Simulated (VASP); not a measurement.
These are PBE GGA, VASP's PBE PAW potentials (set 64) (plane waves; VASP) values and carry that method's errors.

VASP input:

**INCAR**
```
ALGO = Normal
EDIFF = 1E-6
ENCUT = 300
GGA = PE
ISIF = 2
ISMEAR = -1
ISPIN = 2
LASPH = .True.
LCHARG = .False.
LMAXMIX = 4
LORBIT = 11
LREAL = .False.
LWAVE = .False.
NELM = 100
PREC = Accurate
SIGMA = 0.1
SYSTEM = AlFe
```

File POSCAR:
```
AlFe
1.0
  2.8025430000   0.0000000000   0.0000000000
  0.0000000000   2.8025430000   0.0000000000
  0.0000000000   0.0000000000   2.8025430000
Al Fe
1 1
direct
  0.0000000000   0.0000000000   0.0000000000
  0.5000000000   0.5000000000   0.5000000000
```

**KPOINTS**
```
Automatic mesh
0
Gamma
12 12 12
0 0 0
```

POTCAR, in this order: Al Fe (PBE.64 set). Program: vasp_std. The INCAR's line for the spin-polarised start is left out here.

The run wrote:

### OUTCAR
```
 ion  position               nearest neighbor table
   1  0.000  0.000  0.000-   2 2.43   2 2.43   2 2.43   2 2.43   2 2.43   2 2.43   2 2.43   2 2.43
  LATTYP: Found a simple cubic cell.
 ALAT       =     2.8025430000
 Subroutine PRICEL returns:
 Original cell was already a primitive cell.
 Subroutine GETGRP returns: Found 48 space group operations
The static configuration has the point symmetry O_h .
The dynamic configuration has the point symmetry O_h .
The overall configuration has the point symmetry O_h .
 Subroutine INISYM returns: Found 48 space group operations
 Subroutine IBZKPT returns following result:
 Found     84 irreducible k-points:

 Following reciprocal coordinates:
            Coordinates               Weight
  0.000000  0.000000  0.000000      1.000000
  0.083333  0.000000  0.000000      6.000000
  0.166667  0.000000  0.000000      6.000000
  0.250000  0.000000  0.000000      6.000000
  0.333333  0.000000  0.000000      6.000000
  0.416667  0.000000  0.000000      6.000000
  0.500000  0.000000  0.000000      3.000000
  0.083333  0.083333  0.000000     12.000000
  0.166667  0.083333  0.000000     24.000000
  0.250000  0.083333  0.000000     24.000000
  0.333333  0.083333  0.000000     24.000000
  0.416667  0.083333  0.000000     24.000000
  0.500000  0.083333  0.000000     12.000000
  0.166667  0.166667  0.000000     12.000000
  0.250000  0.166667  0.000000     24.000000
  0.333333  0.166667  0.000000     24.000000
  0.416667  0.166667  0.000000     24.000000
  0.500000  0.166667  0.000000     12.000000
  0.250000  0.250000  0.000000     12.000000
  0.333333  0.250000  0.000000     24.000000
  0.416667  0.250000  0.000000     24.000000
  0.500000  0.250000  0.000000     12.000000
  0.333333  0.333333  0.000000     12.000000
  0.416667  0.333333  0.000000     24.000000
  0.500000  0.333333  0.000000     12.000000
  0.416667  0.416667  0.000000     12.000000
  0.500000  0.416667  0.000000     12.000000
  0.500000  0.500000  0.000000      3.000000
  0.083333  0.083333  0.083333      8.000000
  0.166667  0.083333  0.083333     24.000000
  0.250000  0.083333  0.083333     24.000000
  0.333333  0.083333  0.083333     24.000000
  0.416667  0.083333  0.083333     24.000000
  0.500000  0.083333  0.083333     12.000000
  0.166667  0.166667  0.083333     24.000000
  0.250000  0.166667  0.083333     48.000000
  0.333333  0.166667  0.083333     48.000000
  0.416667  0.166667  0.083333     48.000000
  0.500000  0.166667  0.083333     24.000000
  0.250000  0.250000  0.083333     24.000000
   k-points           NKPTS =     84   k-points in BZ     NKDIM =     84   number of bands    NBANDS=     11
   number of dos      NEDOS =    301   number of ions     NIONS =      2
   total plane-waves  NPLWV =   4096
   dimension x,y,z NGX =    16 NGY =   16 NGZ =   16
   dimension x,y,z NGXF=    32 NGYF=   32 NGZF=   32
   ions per type =               1   1
   PREC   = accura    normal or accurate (medium, high low for compatibility)
   ISTART =      0    job   : 0-new  1-cont  2-samecut
   ICHARG =      2    charge: 1-file 2-atom 10-const
   ISPIN  =      2    spin polarized calculation?
   LNONCOLLINEAR =      F non collinear calculations
   LSORBIT =      F    spin-orbit coupling
   INIWAV =      1    electr: 0-lowe 1-rand  2-diag
   ENCUT  =  300.0 eV  22.05 Ry    4.70 a.u.   3.96  3.96  3.96*2*pi/ulx,y,z
   NELM   =    100;   NELMIN=  2; NELMDL= -5     # of ELM steps
   EDIFF  = 0.1E-05   stopping-criterion for ELM
   LREAL  =      F    real-space projection
   NLSPLINE    = F    spline interpolate recip. space projectors
   LMAXMIX     =    4 max onsite mixed and CHGCAR
...
```

### OSZICAR
```
       N       E                     dE             d eps       ncg     rms          rms(c)
DAV:   1     0.218289998995E+02    0.21829E+02   -0.33052E+03  3912   0.625E+02
DAV:   2    -0.127726545984E+02   -0.34602E+02   -0.31926E+02  3767   0.138E+02
DAV:   3    -0.134997295489E+02   -0.72707E+00   -0.71996E+00  4414   0.250E+01
DAV:   4    -0.135085475937E+02   -0.88180E-02   -0.88144E-02  4207   0.257E+00
DAV:   5    -0.135087518787E+02   -0.20429E-03   -0.20428E-03  4419   0.412E-01    0.162E+01
DAV:   6    -0.145947588738E+02   -0.10860E+01   -0.37610E+01  4347   0.887E+01    0.136E+01
DAV:   7    -0.126238816882E+02    0.19709E+01   -0.18817E+01  4418   0.555E+01    0.371E+00
DAV:   8    -0.126092149906E+02    0.14667E-01   -0.34712E-01  4349   0.615E+00    0.170E+00
DAV:   9    -0.126033378820E+02    0.58771E-02   -0.24383E-02  4758   0.167E+00    0.106E+00
DAV:  10    -0.126007897354E+02    0.25481E-02   -0.33864E-03  4393   0.602E-01    0.282E-01
DAV:  11    -0.126009837037E+02   -0.19397E-03   -0.52123E-04  4313   0.267E-01    0.128E-01
DAV:  12    -0.126009846219E+02   -0.91818E-06   -0.22531E-05  4348   0.534E-02    0.613E-02
DAV:  13    -0.126009805939E+02    0.40280E-05   -0.74682E-06  3954   0.294E-02    0.133E-02
DAV:  14    -0.126009844950E+02   -0.39011E-05   -0.58380E-06  3825   0.269E-02    0.523E-03
DAV:  15    -0.126009847440E+02   -0.24903E-06   -0.27930E-07  2013   0.589E-03
   1 F= -.12600985E+02 E0= -.12567117E+02  d E =-.677360E-01  mag=     0.6073
```

**OUTCAR**
```
------------------------ aborting loop because EDIFF is reached ----------------------------------------
  FORCE on cell =-STRESS in cart. coord.  units (eV):
  Direction    XX          YY          ZZ          XY          YZ          ZX
  --------------------------------------------------------------------------------------
  Total        2.1837786      2.1837786      2.1837786      0.0000000     -0.0000000      0.0000000
  in kB      158.9506592    158.9506592    158.9506592      0.0000000     -0.0000000      0.0000000
  external PRESSURE =     158.9506592 kB  Pullay stress =       0.0000000 kB
  volume of cell :       22.01
      direct lattice vectors                 reciprocal lattice vectors
     2.802543000  0.000000000  0.000000000     0.356818789  0.000000000  0.000000000
     0.000000000  2.802543000  0.000000000     0.000000000  0.356818789  0.000000000
     0.000000000  0.000000000  2.802543000     0.000000000  0.000000000  0.356818789
 POSITION                                       TOTAL-FORCE (eV/Angst)
 -----------------------------------------------------------------------------------
      0.00000      0.00000      0.00000         0.000000      0.000000      0.000000
      1.40127      1.40127      1.40127         0.000000      0.000000      0.000000
 -----------------------------------------------------------------------------------
    total drift:                                0.000000      0.000000      0.000000
  FREE ENERGIE OF THE ION-ELECTRON SYSTEM (eV)
  ---------------------------------------------------
  free  energy   TOTEN  =       -12.6009847440 eV

  energy  without entropy=      -12.5332487348  energy(sigma->0) =      -12.56711674

 total charge

# of ion       s       p       d       tot
------------------------------------------
    1        0.412   0.480   0.000   0.892
    2        0.463   0.565   6.545   7.574
--------------------------------------------------
tot          0.875   1.045   6.545   8.465

 magnetization (x)

# of ion       s       p       d       tot
------------------------------------------
    1       -0.006  -0.013   0.000  -0.019
    2        0.000   0.008   0.625   0.633
--------------------------------------------------
tot         -0.006  -0.005   0.625   0.614
```
(Selected blocks of OUTCAR.)

At this cut-off the stress carries a Pulay error, which pulls relaxed volumes low. The run has a spin-polarised start.

The structure is a computed database's AlFe entry (CsCl type) with its lattice scaled; how it stands against other phases isn't given here. The cell was not relaxed and is compressed: the large positive pressure comes from that, not from the Pulay error, and the moment is that of the compressed cell.
